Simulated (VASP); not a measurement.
The run uses the r2SCAN meta-GGA with VASP's PBE PAW potentials (set 64) and plane waves.

VASP input:

### POSCAR
```
Sn(110) slab
1
    6.5637814688     0.0000000000     0.0000000000
    0.0000000000     4.6412944848     0.0000000000
    0.0000000000     0.0000000000    24.4554541308
Sn
8
Direct
  0.6247533463   0.5000000000   0.6425142983
  0.8752466537   1.0000000000   0.6425142983
  0.1249418575   0.0000000000   0.5483773660
  0.3750581425   0.5000000000   0.5483773660
  0.6249418575   0.5000000000   0.4516226340
  0.8750581425   1.0000000000   0.4516226340
  0.1247533463   0.0000000000   0.3574857017
  0.3752466537   0.5000000000   0.3574857017
```

### KPOINTS
```
Automatic mesh
0
Gamma
4 6 1
0 0 0
```

**INCAR**
```
# general
SYSTEM =Sn(110) slab
PREC   =Normal
ENCUT  =400   # plane-wave cut-off (eV)
LREAL  =.FALSE.
LASPH  =.TRUE.

# electronic loop
EDIFF  =1E-6   # SCF stop (eV)
NELM   =100
NELMIN =4
ALGO   =Normal
LMAXMIX=4
LMIXTAU=.TRUE.

# smearing
ISMEAR =1
SIGMA  =0.1

# functional
METAGGA=R2SCAN

# output
LWAVE  =.FALSE.
LCHARG =.FALSE.
LORBIT =11   # lm-projected
LVHAR  =.TRUE.

# other
LDIPOL =.TRUE.
IDIPOL =3
DIPOL  =0.5 0.5 0.5
```

POTCAR, in this order: Sn_d (PBE.64 set). Program: vasp_std. Read from the step before: WAVECAR.

### Question
What will the output report for the number of irreducible k-points (NKPTS), largest plane-wave count, number of space-group operations, FFT grid (NGX, NGY, NGZ)?

### Answer

```json
{
 "number of irreducible k-points (NKPTS)": "12",
 "largest_plane_wave_count": "13576",
 "number_of_space_group_operations": "8",
 "FFT grid (NGX, NGY, NGZ)": "32 × 24 × 120"
}
```

The cell is a thin slab with vacuum, built from Sn (diamond, grey tin, stable below 13 °C): (110) face.
